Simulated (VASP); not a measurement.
Output of a VASP run:

OSZICAR:
```
       N       E                     dE             d eps       ncg     rms          rms(c)
DAV:   1     0.320910382752E+03    0.32091E+03   -0.19152E+04  5360   0.147E+03
DAV:   2    -0.105032203943E+02   -0.33141E+03   -0.32129E+03  4915   0.404E+02
DAV:   3    -0.273534906765E+02   -0.16850E+02   -0.16272E+02  5827   0.999E+01
DAV:   4    -0.277149204668E+02   -0.36143E+00   -0.36015E+00  5204   0.141E+01
DAV:   5    -0.277222623314E+02   -0.73419E-02   -0.73405E-02  5798   0.235E+00    0.153E+01
DAV:   6    -0.288044027541E+02   -0.10821E+01   -0.29636E+01  5123   0.549E+01    0.175E+01
DAV:   7    -0.260135440585E+02    0.27909E+01   -0.12532E+01  5032   0.384E+01    0.570E+00
DAV:   8    -0.260322489889E+02   -0.18705E-01   -0.62434E-01  4931   0.435E+00    0.242E+00
DAV:   9    -0.260100265813E+02    0.22222E-01   -0.13211E-01  5158   0.338E+00    0.793E-01
DAV:  10    -0.260113715599E+02   -0.13450E-02   -0.77623E-03  5122   0.722E-01    0.484E-01
DAV:  11    -0.260113222863E+02    0.49274E-04   -0.55279E-04  5409   0.191E-01    0.238E-01
DAV:  12    -0.260113429280E+02   -0.20642E-04   -0.21962E-04  5353   0.131E-01    0.117E-01
DAV:  13    -0.260113443653E+02   -0.14373E-05   -0.52550E-05  5394   0.554E-02    0.547E-02
DAV:  14    -0.260113463096E+02   -0.19443E-05   -0.74233E-06  4939   0.194E-02    0.135E-02
DAV:  15    -0.260113450977E+02    0.12120E-05   -0.11676E-06  5117   0.985E-03    0.341E-03
DAV:  16    -0.260113445958E+02    0.50189E-06   -0.69251E-08  2640   0.236E-03    0.131E-03
DAV:  17    -0.260113445147E+02    0.81081E-07   -0.28330E-08  2447   0.120E-03
   1 F= -.26011345E+02 E0= -.26012044E+02  d E =-.260113E+02  mag=     5.3992
       N       E                     dE             d eps       ncg     rms          rms(c)
DAV:   1    -0.260120661703E+02   -0.72157E-03   -0.17209E-02  4923   0.102E+00    0.191E-01
DAV:   2    -0.260115921608E+02    0.47401E-03   -0.94562E-04  5511   0.307E-01    0.102E-01
DAV:   3    -0.260115331091E+02    0.59052E-04   -0.56266E-04  5166   0.261E-01    0.871E-02
DAV:   4    -0.260114681701E+02    0.64939E-04   -0.18835E-04  5222   0.139E-01    0.197E-02
DAV:   5    -0.260114664873E+02    0.16828E-05   -0.90319E-06  4939   0.215E-02    0.803E-03
DAV:   6    -0.260114669624E+02   -0.47509E-06   -0.10274E-06  5471   0.904E-03    0.371E-03
DAV:   7    -0.260114675668E+02   -0.60438E-06   -0.20592E-07  3764   0.398E-03    0.164E-03
DAV:   8    -0.260114676476E+02   -0.80845E-07   -0.22229E-08  2413   0.161E-03
   2 F= -.26011468E+02 E0= -.26012212E+02  d E =-.123133E-03  mag=     5.4003
       N       E                     dE             d eps       ncg     rms          rms(c)
DAV:   1    -0.260118761811E+02   -0.40861E-03   -0.10627E-02  4915   0.800E-01    0.149E-01
DAV:   2    -0.260115819805E+02    0.29420E-03   -0.58205E-04  5502   0.241E-01    0.802E-02
DAV:   3    -0.260115469806E+02    0.35000E-04   -0.34618E-04  5166   0.205E-01    0.683E-02
DAV:   4    -0.260115069179E+02    0.40063E-04   -0.11598E-04  5222   0.109E-01    0.153E-02
DAV:   5    -0.260115058676E+02    0.10503E-05   -0.55511E-06  4941   0.169E-02    0.623E-03
DAV:   6    -0.260115060817E+02   -0.21408E-06   -0.62724E-07  4898   0.703E-03    0.291E-03
DAV:   7    -0.260115065673E+02   -0.48565E-06   -0.12872E-07  2980   0.332E-03    0.125E-03
DAV:   8    -0.260115066244E+02   -0.57056E-07   -0.20004E-08  2406   0.145E-03
   3 F= -.26011507E+02 E0= -.26012282E+02  d E =-.162110E-03  mag=     5.4012
```

File OUTCAR:
```
------------------------ aborting loop because EDIFF is reached ----------------------------------------
  FORCE on cell =-STRESS in cart. coord.  units (eV):
  Direction    XX          YY          ZZ          XY          YZ          ZX
  --------------------------------------------------------------------------------------
  Total        2.0728729      2.0728730      2.0596069      0.0000000     -0.0000000      0.0000000
  in kB       44.4978790     44.4978812     44.2131021      0.0000000     -0.0000000      0.0000000
  external PRESSURE =      44.4029541 kB  Pullay stress =       0.0000000 kB
  volume of cell :       74.64
      direct lattice vectors                 reciprocal lattice vectors
     1.988552231 -3.444273581  0.000000000     0.251439209 -0.145168491 -0.000000000
     1.988552231  3.444273581 -0.000000000     0.251439209  0.145168491 -0.000000000
     0.000000000 -0.000000000  5.448529394     0.000000000  0.000000000  0.183535763
 POSITION                                       TOTAL-FORCE (eV/Angst)
 -----------------------------------------------------------------------------------
      0.00000     -0.00000      2.72426        -0.000000     -0.000000     -0.000000
      0.00000     -0.00000      0.00000        -0.000000     -0.000000     -0.000000
      1.98855      1.14809      1.36213         0.000000     -0.000000      0.000000
      1.98855     -1.14809      4.08640         0.000000      0.000000     -0.000000
 -----------------------------------------------------------------------------------
    total drift:                               -0.000000      0.000000      0.000000
  FREE ENERGIE OF THE ION-ELECTRON SYSTEM (eV)
  ---------------------------------------------------
  free  energy   TOTEN  =       -26.0115066244 eV

  energy  without entropy=      -26.0138321971  energy(sigma->0) =      -26.01228182

 total charge

# of ion       s       p       d       tot
------------------------------------------
    1        0.298   6.264   5.168  11.731
    2        0.298   6.264   5.168  11.731
    3        1.123   1.323   0.065   2.510
    4        1.123   1.323   0.065   2.510
--------------------------------------------------
tot          2.841  15.174  10.466  28.481

 magnetization (x)

# of ion       s       p       d       tot
------------------------------------------
    1        0.024   0.025   2.668   2.718
    2        0.024   0.025   2.668   2.718
    3       -0.006  -0.097   0.006  -0.097
    4       -0.006  -0.097   0.006  -0.097
--------------------------------------------------
tot          0.036  -0.144   5.349   5.241

 reached required accuracy - stopping structural energy minimisation
```
(Selected blocks of OUTCAR.)

**POSCAR**
```
MnSb
1
    1.9865198763    -3.4407534324     0.0000000000
    1.9865198763     3.4407534324     0.0000000000
    0.0000000000     0.0000000000     5.4596835930
Mn Sb
2 2
Direct
  0.0000000000   0.0000000000   0.5000000000
  0.0000000000   0.0000000000   0.0000000000
  0.3333330000   0.6666670000   0.2500000000
  0.6666670000   0.3333330000   0.7500000000
```

### Question
Reconstruct the remaining input files.

### Answer
Several could match; the one computed here: the input of the run itself, PW91 GGA, plane waves, VASP's PBE PAW potentials (set 64).

### INCAR
```
SYSTEM = MnSb
PREC = Accurate; ENCUT = 520; LREAL = .FALSE.
LASPH = .TRUE.
EDIFF = 1E-7; NELM = 100; ALGO = Normal
LMAXMIX = 4
ISMEAR = 1; SIGMA = 0.1
GGA = 91
MAGMOM = 2*3.0 2*-0.1
ISPIN = 2
IBRION = 2; NSW = 30; ISIF = 4
EDIFFG = -0.01
LWAVE = .FALSE.; LCHARG = .FALSE.; LORBIT = 10
```

### KPOINTS
```
Automatic mesh
0
Gamma
9 9 6
0 0 0
```

POTCAR, in this order: Mn_pv Sb (PBE.64 set). Program: vasp_std.

The compound is MnSb in the NiAs type structure. This cell is one point of a volume scan, at 0.94 of the reference volume. Symmetry was kept, so distortions that lower it aren't found.
